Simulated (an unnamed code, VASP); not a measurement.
# Cross-check of CrI2 (CdI2 prototype) between VASP and the unnamed code

Aim: how closely do two programs agree when they are given the same cell, functional and k mesh? The cell is invented: As first built, before any earlier steps moved the atoms or strained the cell (in the runner's words): CdI2 prototype, lattice guessed from radii. It may not be a known or stable phase. The cell is taken from a series of runs on this material, whose earlier steps may have relaxed, scaled, displaced or heated it; both programs get it as it stands.

Calculated with the unnamed code; plane waves, with VASP 6.6.1 beside it; HSE06.

### Step 1. Starting point

It takes space group C2/m (No. 12, monoclinic). Conventional cell: a = 6.920 Å, b = 4.218 Å, c = 6.633 Å, α = 90.00°, β = 91.68°, γ = 90.00°. Nearest to Cr lie 6 I at 2.75 to 2.95 Å. Nearest to I lie 3 Cr at 2.75 to 2.95 Å. As first built, before any earlier steps moved the atoms or strained the cell (in the runner's words): CdI2 prototype, lattice guessed from radii. Farther neighbours and most contacts between anions are not listed.

Structure file:

```cif
data_structure
_symmetry_space_group_name_H-M 'C2/m'
_symmetry_Int_Tables_number 12
_cell_length_a 6.9204
_cell_length_b 4.2185
_cell_length_c 6.6330
_cell_angle_alpha 90.000
_cell_angle_beta 91.682
_cell_angle_gamma 90.000
_cell_volume 193.56
loop_
_atom_site_label
_atom_site_type_symbol
_atom_site_symmetry_multiplicity
_atom_site_Wyckoff_symbol
_atom_site_fract_x
_atom_site_fract_y
_atom_site_fract_z
_atom_site_occupancy
Cr1 Cr 2 a 0.00000 0.00000 0.00000 1
I1 I 4 i 0.32519 0.00000 0.24730 1
```

### Step 2. The unnamed code: single point, HSE06

The unnamed code runs on its default PAW (the set named soft_2) files.

A single point takes one fixed geometry, so differences don't come from the geometry; what else differs is listed under the comparison.

input.yaml

```yaml
crystal:
  lattice:
    - [2.109255083, -3.653278591, 0.0]
    - [5.992586833, 3.459876909, 0.101866766]
    - [-3.966880751, 0.145222253, 6.58134481]
  atoms:
    - { symbol: Cr, position: [0.0, 0.0, 0.0], spin: 3.0 }
    - { symbol: Cr, position: [0.5, 0.5, 0.0], spin: -3.0 }
    - { symbol: I, position: [0.623647718, 0.298460326, 0.247295435] }
    - { symbol: I, position: [0.123647718, 0.798460326, 0.247295435] }
    - { symbol: I, position: [0.376352282, 0.701539674, 0.752704565] }
    - { symbol: I, position: [0.876352283, 0.201539674, 0.752704565] }
magnetization:
  spin_polarized: true
kpoints:
  mp_grid: { grid: [4, 3, 4] }
hamiltonian:
  xc: hse06
scf:
  occupations: { method: fermi_dirac, width: 0.05 }
output:
  eigenvalues: true
```

Run with:

```
$ dft run input.yaml --threads 4 --pin off --max-ram 8192MiB --backend cpu --events-out ev --progress --plain --runs-dir out
```

Numbers of over 12 decimals in the logs are rounded to 6 here.

The log of the run:

```text
Engine: dft, aarch64-unknown-linux-gnu
Pseudopotentials: kind: paw
Pseudopotential: Cr, paw, valence charge 14, recommended cutoff 420 eV (normal), Cr.paw
Pseudopotential: I, paw, valence charge 17, recommended cutoff 420 eV (normal), I.paw
Functional definition: HSE06
  parameter a = 0.25
  parameter omega = 0.11/bohr
  exchange = pbe_x - a*pbe_x_sr(omega) + a*exact_x_sr(omega)
  correlation = pbe_c
Crystal: 6 atoms, lattice volume = 193.557 Å³
Basis set: ecut = 420 eV, 3783 PW (Γ)
Bands: 62, of which v1, the nominal top of the filled ones, is band 48 counted from 1 (47 counted from 0)
Symmetry: 4 space group operations
Space group: C2/m (ITA 12), of the structure as read, at distance tolerance 5.8e-5 Å
Magnetic group: BNS 12.63 (UNI 70), of the structure as read, at distance tolerance 5.8e-5 Å
k-points: 17 of 48
Non-local potential: Cr, projectors of the file, l = 0: 3, l = 1: 2, l = 2: 3, l = 3: 1
Non-local potential: I, projectors of the file, l = 0: 2, l = 1: 2, l = 2: 2, l = 3: 2
PAW form: soft (Blöchl's): semilocal exchange-correlation on the pseudo side does not see the compensation charge
PAW frozen core: Cr, regenerated for the run's functional, and the local potential with it (the file was generated under x = pbe(κ = 0.804, μ = 0.219515), c = pbe(β = 0.066725))
PAW frozen core: I, regenerated for the run's functional, and the local potential with it (the file was generated under x = pbe(κ = 0.804, μ = 0.219515), c = pbe(β = 0.066725))
PAW one-centre angular grid: Cr, 590 points (default); XC on 64 Gauss nodes
PAW one-centre angular grid: I, 590 points (default); XC on 96 Gauss nodes
Initial density: superposition of atomic densities (chi_scale 0.1, normalization cell, long waves kept (reshape's long-wave potential 0.09 eV rms))
Starting moments: Σ|m| = 6 μB on 2 of 6 sites
Starting magnetic order: antiferromagnet; a translation exchanges its spin sublattices: spin-degenerate at every k-point
Initial wavefunctions: pseudopotential atomic-orbital guess
Functional: x = pbe(κ = 0.804, μ = 0.219515), c = pbe(β = 0.066725), warm-up for x = pbe(κ = 0.804, μ = 0.219515) + 0.25 (exact − pbe) at short range (hse, ω = 0.207870 Å⁻¹), c = pbe(β = 0.066725); HSE06 as pw.x's `hse` composes it (authors' and Libxc's form: `xc: wpbeh`)
the translation (0.5, 0.5, 0) carries every atom to within crystal.symmetry.tolerance of an atom of its element with the starting moment reversed, but both spin channels are solved: under a hybrid functional one channel is solved only on norm-conserving pseudopotentials (hamiltonian.pseudopotentials.kind)
iter 1 solved again at ethr=1.25e-2 eV; its pass at ethr=1.00e-1 eV (dr2=1.20e1 eV) is discarded
SCF iter   1: F=—  HF=-36809.441324 eV  |F-HF|=—  |Δ(HF+E_count)|=         —  Δρ=3.09e-2 (↑3.09e-2 ↓3.09e-2)  dr2=1.19e1  dr2_m=6.66e-1  M=0.000 μB ∫|m|=7.766 μB  β_m=1.00  ethr=1.25e-2  ⟨swp⟩=4.6  Hψ=10337  notcnv=0
preconditioner: auto → Kerker (q_TF=auto, 2.427 Å⁻¹)  [metal: Δε(μ)=0.088 eV  Ē_g=8.157 eV  σ=0.050 eV  W_gap=0.39  n_scr=46 (ndim 8)  ℏωp=16.9 eV  f_vac=0.059  D(μ)=3.03/eV (n_scr^D=12)]
spin=Collinear: Kerker preconditioning applied to the charge; magnetization (m = ρ↑ − ρ↓) channel mixes plain (no charge-response kernel on spin).
SCF iter   2: F=—  HF=-36808.851459 eV  |F-HF|=—  |Δ(HF+E_count)|=   5.90e-1  Δρ=1.30e-2 (↑1.30e-2 ↓1.30e-2)  dr2=3.04e0  dr2_m=5.48e-2  M=0.000 μB ∫|m|=8.080 μB  β_m=1.00  ethr=1.24e-2  ⟨swp⟩=3.4  Hψ=4396  notcnv=0  defer=2
SCF iter   3: F=—  HF=-36808.700117 eV  |F-HF|=—  |Δ(HF+E_count)|=   1.51e-1  Δρ=7.73e-3 (↑7.71e-3 ↓7.73e-3)  dr2=1.29e0  dr2_m=5.10e-3  M=0.001 μB ∫|m|=8.186 μB  β_m=1.00  ethr=3.16e-3  ⟨swp⟩=4.4  Hψ=4691  notcnv=0  defer=26
SCF iter   4: F=—  HF=-36808.600382 eV  |F-HF|=—  |Δ(HF+E_count)|=   9.97e-2  Δρ=3.59e-3 (↑3.52e-3 ↓3.59e-3)  dr2=1.54e-1  dr2_m=5.88e-3  M=-0.007 μB ∫|m|=8.249 μB  β_m=1.00  ethr=1.34e-3  ⟨swp⟩=5.1  Hψ=5337  notcnv=0  defer=15
SCF iter   5: F=—  HF=-36808.622720 eV  |F-HF|=—  |Δ(HF+E_count)|=   2.23e-2  Δρ=1.88e-3 (↑1.78e-3 ↓1.88e-3)  dr2=6.54e-2  dr2_m=1.01e-3  M=0.031 μB ∫|m|=8.274 μB  β_m=0.30  ethr=1.60e-4  ⟨swp⟩=4.4  Hψ=4626  notcnv=0  defer=19
SCF iter   6: F=—  HF=-36808.653507 eV  |F-HF|=—  |Δ(HF+E_count)|=   3.08e-2  Δρ=3.11e-3 (↑2.07e-3 ↓3.11e-3)  dr2=4.20e-2  dr2_m=4.91e-3  M=-0.086 μB ∫|m|=8.286 μB  β_m=0.30  ethr=6.81e-5  ⟨swp⟩=5.0  Hψ=5216  notcnv=0  defer=19
SCF iter   7: F=—  HF=-36808.671580 eV  |F-HF|=—  |Δ(HF+E_count)|=   1.81e-2  Δρ=1.95e-3 (↑1.95e-3 ↓1.60e-3)  dr2=1.28e-2  dr2_m=2.12e-3  M=0.010 μB ∫|m|=8.290 μB  β_m=1.00  ethr=4.38e-5  ⟨swp⟩=3.1  Hψ=4048  notcnv=0  defer=3
SCF iter   8: F=—  HF=-36808.681072 eV  |F-HF|=—  |Δ(HF+E_count)|=   9.49e-3  Δρ=1.37e-3 (↑1.37e-3 ↓1.08e-3)  dr2=1.20e-2  dr2_m=7.21e-4  M=0.038 μB ∫|m|=8.299 μB  β_m=0.30  ethr=1.33e-5  ⟨swp⟩=3.2  Hψ=5090  notcnv=0
[...]
Functional: x = pbe(κ = 0.804, μ = 0.219515) + 0.25 (exact − pbe) at short range (hse, ω = 0.207870 Å⁻¹), c = pbe(β = 0.066725); HSE06 as pw.x's `hse` composes it (authors' and Libxc's form: `xc: wpbeh`)
Exchange kernel: α = 0.2500, screened, ω = 0.2079 Å⁻¹, Wigner–Seitz truncation, v(0) = 1043.8985 eV·Å³, q-mesh 4×3×4, nearest image of the exchange supercell L = 16.87 Å, pair-density grid 27×45×45, without the augmentation charges, whose exchange is taken in its separable form by FFT convolution over the k-point mesh (the finest that the files' search goes to), smooth part of the exact exchange by density-matrix convolution
Frozen-core exchange: fock
iter 1 solved again at ethr=2.01e-4 eV; its pass at ethr=1.00e-1 eV (dr2=1.93e-1 eV) is discarded
[...]
preconditioner: auto → none  [insulator: Δε(μ)=1.067 eV  Ē_g=10.559 eV  σ=0.050 eV  W_gap=1.00  n_scr=46 (ndim 8)  ℏωp=16.9 eV  f_vac=0.081  D(μ)=0.00/eV (n_scr^D=0)]
[...]
SCF iter   4: F=—  HF=-36827.883034 eV  |F-HF|=—  |Δ(HF+E_count)|=   8.90e-3  Δρ=1.65e-3 (↑1.59e-3 ↓1.65e-3)  dr2=2.86e-2  dr2_m=8.23e-4  M=0.000 μB ∫|m|=8.381 μB  β_m=0.48  ethr=1.18e-5  ⟨swp⟩=4.2  Hψ=6025  notcnv=0
SCF iter   5: F=—  HF=-36827.875575 eV  |F-HF|=—  |Δ(HF+E_count)|=   7.46e-3  Δρ=3.58e-4 (↑3.58e-4 ↓3.44e-4)  dr2=4.76e-4  dr2_m=6.09e-5  M=-0.000 μB ∫|m|=8.385 μB  β_m=0.61  ethr=1.18e-5  ⟨swp⟩=3.2  Hψ=5037  notcnv=0
SCF iter   6: F=—  HF=-36827.875532 eV  |F-HF|=—  |Δ(HF+E_count)|=   4.32e-5  Δρ=2.48e-4 (↑2.48e-4 ↓1.88e-4)  dr2=2.83e-4  dr2_m=3.37e-5  M=0.000 μB ∫|m|=8.390 μB  β_m=0.59  ethr=4.82e-7  ⟨swp⟩=4.1  Hψ=5080  notcnv=0
SCF iter   7: F=-36827.875407 eV  HF=-36827.875477 eV  |F-HF|=6.97e-5  |Δ(HF+E_count)|=   5.51e-5  Δρ=1.34e-4 (↑8.09e-5 ↓1.34e-4)  dr2=7.19e-5  dr2_m=8.75e-6  M=-0.000 μB ∫|m|=8.389 μB  ethr=2.90e-7  ⟨swp⟩=2.6  Hψ=3829  notcnv=0  defer=2
SCF 2 stopped early in 7 iterations: F = -36827.875407 eV  dr2 = 7.19e-5
  greatest PAW one-centre occupation: 1.001 electrons in one spin orbital (limit 2), on the Cr atom at site 0 (counted from 0), in its partial waves of l = 1
hybrid outer 1: dexx = +3.150e-1 eV, tail = 1.03e-3 eV
Exchange kernel: α = 0.2500, screened, ω = 0.2079 Å⁻¹, Wigner–Seitz truncation, v(0) = 1043.8985 eV·Å³, q-mesh 4×3×4, nearest image of the exchange supercell L = 16.87 Å, pair-density grid 27×45×45, without the augmentation charges, whose exchange is taken in its separable form by FFT convolution over the k-point mesh (the finest that the files' search goes to), smooth part of the exact exchange by density-matrix convolution
Frozen-core exchange: fock
SCF iter   1: F=—  HF=-36827.874156 eV  |F-HF|=—  |Δ(HF+E_count)|=         —  Δρ=4.86e-5 (↑4.69e-5 ↓4.86e-5)  dr2=1.68e-5  dr2_m=1.71e-6  M=0.000 μB ∫|m|=8.388 μB  β_m=0.30  ethr=5.38e-6  ⟨swp⟩=5.5  Hψ=5103  notcnv=0
preconditioner: auto → none  [insulator: Δε(μ)=1.813 eV  Ē_g=10.597 eV  σ=0.050 eV  W_gap=1.00  n_scr=46 (ndim 8)  ℏωp=16.9 eV  f_vac=0.084  D(μ)=0.00/eV (n_scr^D=0)]
SCF iter   2: F=—  HF=-36827.874170 eV  |F-HF|=—  |Δ(HF+E_count)|=   1.38e-5  Δρ=4.79e-5 (↑4.15e-5 ↓4.79e-5)  dr2=5.51e-6  dr2_m=1.44e-6  M=0.000 μB ∫|m|=8.388 μB  β_m=0.35  ethr=1.67e-8  ⟨swp⟩=4.4  Hψ=5296  notcnv=0  defer=4
SCF iter   3: F=—  HF=-36827.874170 eV  |F-HF|=—  |Δ(HF+E_count)|=   1.34e-7  Δρ=2.40e-5 (↑2.40e-5 ↓2.25e-5)  dr2=9.79e-7  dr2_m=4.91e-7  M=-0.000 μB ∫|m|=8.388 μB  β_m=0.43  ethr=5.59e-9  ⟨swp⟩=4.1  Hψ=4396  notcnv=0  defer=18
SCF iter   4: F=—  HF=-36827.874170 eV  |F-HF|=—  |Δ(HF+E_count)|=   5.94e-7  Δρ=1.07e-5 (↑1.07e-5 ↓1.02e-5)  dr2=3.96e-7  dr2_m=8.69e-8  M=0.000 μB ∫|m|=8.388 μB  β_m=0.52  ethr=9.93e-10  ⟨swp⟩=4.7  Hψ=5306  notcnv=0  defer=24
SCF iter   5: F=—  HF=-36827.874170 eV  |F-HF|=—  |Δ(HF+E_count)|=   1.06e-7  Δρ=5.18e-6 (↑5.18e-6 ↓3.64e-6)  dr2=1.20e-7  dr2_m=1.51e-8  M=-0.000 μB ∫|m|=8.388 μB  β_m=0.46  ethr=4.03e-10  ⟨swp⟩=4.6  Hψ=4745  notcnv=0  defer=27
SCF iter   6: F=-36827.874170 eV  HF=-36827.874170 eV  |F-HF|=1.74e-8  |Δ(HF+E_count)|=   4.82e-9  Δρ=2.31e-6 (↑1.96e-6 ↓2.31e-6)  dr2=2.48e-8  dr2_m=3.17e-9  M=0.000 μB ∫|m|=8.388 μB  ethr=1.17e-10  ⟨swp⟩=4.5  Hψ=4609  notcnv=0  defer=32
SCF 3 converged in 6 iterations: F = -36827.874170 eV  dr2 = 2.48e-8
  greatest PAW one-centre occupation: 1.001 electrons in one spin orbital (limit 2), on the Cr atom at site 1 (counted from 0), in its partial waves of l = 1
hybrid outer 2: dexx = +1.328e-5 eV, tail = 6.35e-7 eV, Δε = 2.06e-2 eV (about 5.99e-4 eV left of the loop's levels)
this state was not tested for a lower state beside it, because the functional holds exact exchange (a hybrid, or Hartree-Fock), whose exchange loop this test does not read (fock_operator); the stability check (scf.self_checks: high) cannot read this state: a pseudopotential is PAW: the check reads norm-conserving sets alone
hybrid SCF converged: 2 outer / 13 inner (+23 warm-up), last move |dexx| = 1.33e-5 eV, tail = 6.35e-7 eV
Magnetization: 0.0000 μB (48.0000 up, 48.0000 down)
Absolute magnetization: 8.3905 μB (∫|ρ↑−ρ↓|, with the PAW one-centre terms)
Spin contamination: 4.0782 ħ² per cell (⟨S²⟩ above its minimum at these occupations)
Per-site moments (μB) at R_I (Å): [(3.689018, 1.132566), (-3.689018, 1.132566), (0.023830, 1.132566), (-0.023829, 1.132566), (0.023830, 1.132566), (-0.023829, 1.132566)]
Free energy (F): -36827.874170 eV
Frozen-core exchange: fock
Harris-Foulkes:  -36827.874170 eV  (|F-HF|=1.74e-8)
Internal energy: -36827.874170 eV  (E = F + TS)
E sigma→0 (E₀):  -36827.874170 eV
Fermi energy:    7.731276 eV
--- Per-component energies (eV) ---
  E_band       = -2271.325616
  E_kinetic    = 1437.283009
  E_local      = -12147.675616  (includes V_loc(G=0)·N_el)
  E_nonlocal   = -190.292609
  E_hartree    = 5941.936137
  E_xc         = -631.428391
  E_vxc        = -688.162973  (∫ρ·V_xc dr)
  E_exx        = -315.733091  (= α·E_x^exact, valence–valence)
  E_paw        = -21526.464658  (= ΣΔE_a)
  E_vpaw       = -1934.897134  (= ΣTr[D̂ρ^β])
  E_aug_tail   = 0.000674  (compensation charges beyond the density's cutoff)
  E_ewald      = -9393.687085
  E_core_change = -1.812539  (= ΣΔE_core)
  E_smearing   = -0.000000  (= −TS)
  E_closure    = 0.000000  (closes the sum)
  Σ components = -36827.874170   (vs F -36827.874170, Δ=-7.28e-12)
--- Band table (eV; the first three rows and the last of 34) ---
  k-point 0 ↑: bands = [... 44 lower, 5.7027, 5.7853, 5.9464, 6.5498, 9.1072, 10.6087, 10.7755, 11.3884, ... 10 higher]
  k-point 1 ↑: bands = [... 44 lower, 5.2625, 5.6797, 5.6971, 6.6685, 9.1603, 10.5197, 10.6470, 11.3839, ... 10 higher]
  k-point 2 ↑: bands = [... 44 lower, 5.3495, 5.5917, 5.6085, 6.7795, 9.1544, 10.4326, 10.6536, 11.3828, ... 10 higher]
  k-point 16 ↓: bands = [... 44 lower, 4.9040, 5.1052, 5.1665, 6.4971, 8.9570, 10.5741, 10.9175, 11.0498, ... 10 higher]
```

Run time: 3.6 min. Hardware: 4 threads of Arm Neoverse V1, shared host; peak memory 4.6 GiB.

In the SCF lines HF is the Harris–Foulkes energy and dr2 the Hartree energy of the density residual, in eV; the loop may stop once dr2 is under the threshold and the program's other checks hold. Hψ counts applications of the Hamiltonian.

[end of part 1 of 2]

[Lines on the potential files, build, host, timing and source positions are cut from VASP's logs without a mark.]

[Logs are printed without paths, hosts, clocks, repeated set-up lines and the standing remarks that a program may print on its own settings, such as how far it seeks lower states.]

[Hosts, paths, dates, database ids (printed as entryN), source tags and the programs' standing remarks are cut or masked in the printed files.]

[VASP runs that did not converge can be left out without a line of their own.]
